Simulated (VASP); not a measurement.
A VASP calculation is set up with these files.

### POSCAR
```
PtBr2
1
    0.0000000000     2.9779060000     2.9779060000
    2.9779060000     0.0000000000     2.9779060000
    2.9779060000     2.9779060000     0.0000000000
Pt Br
1 2
Direct
  0.0000000000   0.0000000000   0.0000000000
  0.2500000000   0.2500000000   0.2500000000
  0.7500000000   0.7500000000   0.7500000000
```

### INCAR
```
SYSTEM = PtBr2
PREC = Accurate
ENCUT = 520
EDIFF = 1E-6
NELM = 60
ALGO = Normal
LREAL = .FALSE.
LASPH = .TRUE.
ISMEAR = 0
SIGMA = 0.05
GGA = PE
LMAXMIX = 6
LWAVE = .FALSE.
LCHARG = .FALSE.
ISIF = 2
```

File KPOINTS:
```
Automatic mesh
0
Gamma
5 5 5
0 0 0
```

POTCAR, in this order: Br Pt (PBE.64 set). Program: vasp_std.

Output

standard output:
```
 POSCAR found type information on POSCAR PtBr
 POSCAR found :  2 types and       3 ions
 Reading from existing POTCAR
 Reading from existing POTCAR
 WARNING: type information on POSCAR and POTCAR are incompatible
 POTCAR overwrites the type information in POSCAR
 typ   1 type information:  Pt Br
 WARNING: type information on POSCAR and POTCAR are incompatible
 POTCAR overwrites the type information in POSCAR
 typ   2 type information:  Br Pt
 LDA part: xc-table for (Slater+PW92), standard interpolation
 POSCAR, INCAR and KPOINTS ok, starting setup
 WAVECAR not read
 entering main loop
       N       E                     dE             d eps       ncg     rms          rms(c)
DAV:   1     0.152153434554E+03    0.15215E+03   -0.13311E+04   340   0.144E+03
DAV:   2    -0.517749397609E+01   -0.15733E+03   -0.15438E+03   419   0.286E+02
DAV:   3    -0.104394776185E+02   -0.52620E+01   -0.51765E+01   425   0.508E+01
DAV:   4    -0.104843083739E+02   -0.44831E-01   -0.44803E-01   383   0.515E+00
DAV:   5    -0.104847788438E+02   -0.47047E-03   -0.47039E-03   408   0.520E-01    0.300E+01
DAV:   6    -0.102578667341E+02    0.22691E+00   -0.45385E-01   361   0.450E+00    0.174E+01
DAV:   7    -0.102324688121E+02    0.25398E-01   -0.19817E-01   350   0.257E+00    0.391E+00
DAV:   8    -0.102260181233E+02    0.64507E-02   -0.21424E-02   344   0.102E+00    0.686E-01
DAV:   9    -0.102242709692E+02    0.17472E-02   -0.10777E-02   345   0.687E-01    0.411E-01
DAV:  10    -0.102242450786E+02    0.25891E-04   -0.17453E-04   355   0.903E-02    0.315E-02
DAV:  11    -0.102242484124E+02   -0.33338E-05   -0.60769E-06   399   0.219E-02    0.740E-03
DAV:  12    -0.102242484213E+02   -0.89194E-08   -0.30823E-07   175   0.445E-03
   1 F= -.10224248E+02 E0= -.10219176E+02  d E =-.101455E-01
```

File OUTCAR:
```
------------------------ aborting loop because EDIFF is reached ----------------------------------------
  FORCE on cell =-STRESS in cart. coord.  units (eV):
  Direction    XX          YY          ZZ          XY          YZ          ZX
  --------------------------------------------------------------------------------------
  Total        5.9036699      5.9036699      5.9036699      0.0000000      0.0000000      0.0000000
  in kB      179.0893236    179.0893236    179.0893236      0.0000000      0.0000000      0.0000000
  external PRESSURE =     179.0893236 kB  Pullay stress =       0.0000000 kB
  volume of cell :       52.82
      direct lattice vectors                 reciprocal lattice vectors
     0.000000000  2.977906000  2.977906000    -0.167903218  0.167903218  0.167903218
     2.977906000  0.000000000  2.977906000     0.167903218 -0.167903218  0.167903218
     2.977906000  2.977906000  0.000000000     0.167903218  0.167903218 -0.167903218
 POSITION                                       TOTAL-FORCE (eV/Angst)
 -----------------------------------------------------------------------------------
      0.00000      0.00000      0.00000         0.000000      0.000000      0.000000
      1.48895      1.48895      1.48895        -0.000000     -0.000000     -0.000000
      4.46686      4.46686      4.46686         0.000000      0.000000      0.000000
 -----------------------------------------------------------------------------------
    total drift:                               -0.000000     -0.000000      0.000000
  FREE ENERGIE OF THE ION-ELECTRON SYSTEM (eV)
  ---------------------------------------------------
  free  energy   TOTEN  =       -10.2242484213 eV

  energy  without entropy=      -10.2141028815  energy(sigma->0) =      -10.21917565
```
(Selected blocks of OUTCAR.)

Task: From input and log, find the fault in this run and mend it.

Result: The cause: POTCAR lists the elements in another order than POSCAR. The run ends without an error. Against the sound run, the pressure falls by 25.39 GPa. To mend it, use POTCAR Pt Br of the PBE.64 set.

The mended run (PBE GGA, plane waves, VASP's PBE PAW potentials (set 64)) converges, and its OSZICAR ends with
```
   1 F= -.58428598E+01 E0= -.58356746E+01  d E =-.143704E-01
```

The structure was generated: PtBr2 was put into the fluorite type (Fm-3m), which need not be its known phase. The cell was not relaxed at this level. The swapped potentials give the faulty run an odd count of 27 valence electrons; the mended run has 24. Both runs are not spin-polarised.
